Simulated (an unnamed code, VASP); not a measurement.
# BaSiO3 (silicate glass) in two plane-wave programs, part 2 of 2

Aim: how closely do two programs agree when they are given the same cell, functional and k mesh? Of the first pair: The structure shown is the start of the unnamed-code relaxation below; VASP solves that cell, so the two are compared at the walk's first step.

VASP 6.6.1 and the unnamed code.

So far. Step 3 (VASP: single point, PBE, start cell, pair 1): The run ends at a pressure of 5.09 GPa, with forces up to 3.5 eV/Å.

**4. Side by side**

Known differences besides the potentials themselves: the cutoff is 420 eV in the unnamed code and 520 eV in VASP (PREC = Accurate, projectors in real space). Total energies have different zeros and are not compared.

Forces on 8 of the 40 atoms, those with the largest forces and the largest differences (eV/Å; atoms numbered as in POSCAR):

```
atom        unnamed x, y, z           VASP x, y, z
Ba15   0.399, -0.116, 0.578   0.365, -0.037, 0.545
 O20  -2.205, -1.770, 1.418  -2.210, -1.780, 1.441
 O24  2.159, -2.524, -0.543  2.107, -2.572, -0.484
 O26   -2.363, 0.074, 2.617   -2.316, 0.063, 2.648
 O29   -2.758, 1.126, 1.132   -2.796, 1.075, 1.114
 O30  -1.954, -0.913, 2.242  -1.914, -0.911, 2.246
 O32  -0.398, 2.980, -0.672  -0.339, 2.971, -0.729
 O35  -1.080, 0.929, -2.835  -1.064, 0.924, -2.876
```

The forces differ by 29 meV/Å r.m.s., which is 2.4 % of the r.m.s. force of 1.225 eV/Å (both taken over all components).

**5. The unnamed code: relaxation, PBE**

This run makes the geometry at which the two programs are then compared. The cell compared in this pair holds 689.40 Å³, against 683.56 Å³ for the pair before.

The structure compared here is the end of the unnamed-code relaxation.

This is the run of step 2 again, met here at its other cell.

**6. VASP: single point, PBE, relaxed cell, pair 2**

The same cell, functional, mesh and smearing now go to VASP, with its own data sets.

INCAR

```
SYSTEM = BaSiO3
PREC = Accurate
ENCUT = 600
EDIFF = 1E-06
NELM = 120
ISMEAR = -1
SIGMA = 0.05
LREAL = Auto
ALGO = Normal
GGA = PE
NBANDS = 156
LORBIT = 11
LWAVE = .FALSE.
LCHARG = .FALSE.
ISIF = 2
LASPH = .TRUE.
GGA_COMPAT = .FALSE.
EFERMI = MIDGAP
KPAR = 4
```

POSCAR

```
BaSiO3
1.0
    8.7836988451      0.2853915301      0.0679679723
    0.2853915301      8.9451080032     -0.0155618503
    0.0679679723     -0.0155618503      8.7838829429
Si Ba O
8 8 24
Direct
    0.9810493745      0.3160122375      0.4035748519
    0.0749663137      0.3474835699      0.7548773573
    0.3865112249      0.9634203209      0.5228159878
    0.5615385298      0.0715064848      0.9672770820
    0.1129300492      0.8343566966      0.3840607602
    0.5523960060      0.4353758320      0.9912183023
    0.2383584031      0.0336918162      0.8353305418
    0.6967536097      0.5066355005      0.2924923274
    0.7498353528      0.9183048907      0.3897894794
    0.0744526756      0.5653116447      0.1283618089
    0.6865934917      0.2716560127      0.6582537183
    0.9061099455      0.7778662039      0.7858094147
    0.3962209745      0.2580455165      0.2737870580
    0.3661598498      0.5991872934      0.6231691528
    0.4275849359      0.7790906423      0.1745892623
    0.9163627576      0.1306467599      0.0804223045
    0.3831618231      0.0138368796      0.9577365171
    0.1183469549      0.5149865796      0.8078398698
    0.6071152098      0.0390989402      0.1437630224
    0.0924712237      0.9562297073      0.9036124887
    0.8714056482      0.4729567511      0.3645649450
    0.8680255401      0.1818574793      0.4162891131
    0.2158009841      0.6749163693      0.3615733245
    0.4954704398      0.8140304020      0.4871926378
    0.0988658581      0.3032872306      0.2571262414
    0.0028899018      0.8346096227      0.5353205125
    0.0728798003      0.3484040410      0.5627042229
    0.6876634970      0.0038553152      0.8457392337
    0.3975231230      0.5016889592      0.0792143829
    0.5683899072      0.4563631851      0.4153464510
    0.3029261747      0.9332587900      0.6882382630
    0.6938449498      0.6775136272      0.2339185433
    0.2128275570      0.2139309725      0.7974305978
    0.4788803377      0.1131263203      0.5125535969
    0.0144542581      0.8639099235      0.2296623687
    0.5343766504      0.2556003950      0.9391619782
    0.9189272810      0.2978403859      0.8324181217
    0.2453295156      0.9681023046      0.3943031010
    0.6866222400      0.4043645566      0.1291535601
    0.5960656302      0.5222258398      0.8374024967
```

KPOINTS

```
Automatic mesh
0
Gamma
2 2 2
0 0 0
```

The projector-augmented-wave data sets are Si, Ba_sv and O (PBE family, release 64).

The run is started by

```
$ mpirun -np 4 vasp_std
```

Numbers of over 12 decimals in the logs are rounded to 6 here.

What it wrote:

```text
[... set-up lines as in an earlier step ...]
 entering main loop
       N       E                     dE             d eps       ncg     rms          rms(c)
DAV:   1     0.201789189720E+04    0.20179E+04   -0.13894E+05  2496   0.169E+03
DAV:   2    -0.151638723003E+03   -0.21695E+04   -0.20998E+04  3260   0.348E+02
DAV:   3    -0.329624683610E+03   -0.17799E+03   -0.17691E+03  2896   0.107E+02
DAV:   4    -0.336366953403E+03   -0.67423E+01   -0.67334E+01  3648   0.176E+01
[...]
DAV:  16    -0.292049690356E+03   -0.77438E-05   -0.50363E-05  3008   0.263E-02    0.105E-02
DAV:  17    -0.292049692202E+03   -0.18458E-05   -0.22085E-05  3248   0.143E-02    0.831E-03
DAV:  18    -0.292049692026E+03    0.17644E-06   -0.26235E-06  2224   0.514E-03
   1 F= -.29204969E+03 E0= -.29204969E+03  d E =-.163061E-17
```

Hardware: 4 MPI ranks of Intel Xeon 6975P-C (Granite Rapids), shared host.

Parts of OUTCAR (step 6):

```text
  Total        3.4660922      3.4961315      3.6321817      0.8736474     -0.3769941     -0.1125673
  in kB        8.0552553      8.1250671      8.4412500      2.0303708     -0.8761406     -0.2616083
  external PRESSURE =       8.2071908 kB  Pullay stress =       0.0000000 kB

 POSITION                                       TOTAL-FORCE (eV/Angst)
 -----------------------------------------------------------------------------------
      8.73486      3.10047      3.60672         0.042365      0.018938      0.032140
      0.80896      3.11793      6.63044         0.054864      0.002233     -0.021512
      3.70548      8.72007      4.60363        -0.002984     -0.000276      0.017832
      5.01854      0.78484      8.53350        -0.064661      0.026767     -0.038036
      1.25617      7.48966      3.36824         0.036555      0.021052      0.010292
      5.04370      4.03671      8.73752         0.013769     -0.041097      0.007782
      2.16006      0.35640      7.35312         0.036813      0.007448     -0.003288
      6.28454      4.72621      2.60869         0.024267      0.003300      0.005370
      6.87490      8.42227      3.46054        -0.043822      0.055678      0.055652
      0.82403      5.07602      1.12378        -0.064861      0.017848     -0.145450
      6.15310      2.61570      5.82446        -0.055936      0.015829     -0.050806
      8.23440      7.20446      6.95194        -0.137556     -0.164655      0.168879
      3.57254      2.41706      2.42783        -0.036367     -0.019707     -0.075984
      3.42960      5.45460      5.48941        -0.053697     -0.088087      0.100653
[...]
-----------------------------------------------------------------------------------
    total drift:                               -0.002807     -0.000794     -0.009543

  FREE ENERGIE OF THE ION-ELECTRON SYSTEM (eV)
  ---------------------------------------------------
  free  energy   TOTEN  =      -292.0496920258 eV

  energy  without entropy=     -292.0496920258  energy(sigma->0) =     -292.04969203

[... 1 part as in an earlier step ...]

[... 2 further parts left out ...]
[key lines of the parts left out:]
E-fermi :   3.1485
```

The run ends at a pressure of 0.82 GPa, with forces up to 0.27 eV/Å.

**7. Comparison**

What differs besides the data sets and the points named for the pairs above, as far as they apply: the cutoff is 420 eV in the unnamed code and 600 eV in VASP (PREC = Accurate, projectors in real space); the unnamed code's pressure holds a Pulay correction, VASP's none. Total energies have different zeros and are not compared.

The two programs side by side:

```
              quantity  unnamed  VASP  difference
        pressure (GPa)    0.06   0.82       -0.76
gap on the k mesh (eV)   4.056  4.027      +0.029
```

Forces on 7 of the 40 atoms, those with the largest forces and the largest differences (eV/Å; atoms numbered as in POSCAR):

```
atom         unnamed x, y, z           VASP x, y, z
Ba10    0.008, -0.008, 0.002  -0.065, 0.018, -0.145
Ba12  -0.002, -0.005, -0.002  -0.138, -0.165, 0.169
Ba14   -0.003, -0.001, 0.005  -0.054, -0.088, 0.101
Ba15   -0.006, -0.011, 0.009  -0.095, 0.094, -0.096
 O26    -0.010, 0.002, 0.007   0.123, 0.038, -0.141
 O32    0.000, 0.004, -0.004  0.125, -0.079, -0.040
 O34  -0.002, -0.004, -0.007   0.008, -0.055, 0.090
```

The forces differ by 51 meV/Å r.m.s., where the r.m.s. force is 0.006 eV/Å in the unnamed code and 0.051 eV/Å in VASP: the atoms lie near their places of rest in the unnamed code, so a percentage would say little (all taken over all components). A gap on the mesh is an upper bound, since the band edges may lie between its points.

**8. Outcome**

```json
{
 "r.m.s. force difference (single point, PBE, start cell, pair 1)": "2.4 % of the r.m.s. force",
 "r.m.s. force difference (single point, PBE, relaxed cell, pair 2)": "51 meV/Å",
 "difference in pressure (single point, PBE, relaxed cell, pair 2)": "-0.76 GPa"
}
```

In words: The r.m.s. force difference is 51 meV/Å (single point, PBE, relaxed cell, pair 2), beyond the 12 meV/Å picked in this series as the mark of a large difference. What causes the difference of the single point, PBE, relaxed cell, pair 2 pair stays open here. Such differences can come from data sets, numerical settings and the points named under the comparisons, not from the functional's error against experiment.

[Lines on the potential files, build, host, timing and source positions are cut from VASP's logs without a mark.]

[Logs are printed without paths, hosts, clocks, repeated set-up lines and the standing remarks that a program may print on its own settings, such as how far it seeks lower states.]

[Hosts, paths, dates, database ids (printed as entryN), source tags and the programs' standing remarks are cut or masked in the printed files.]

[VASP runs that did not converge can be left out without a line of their own.]
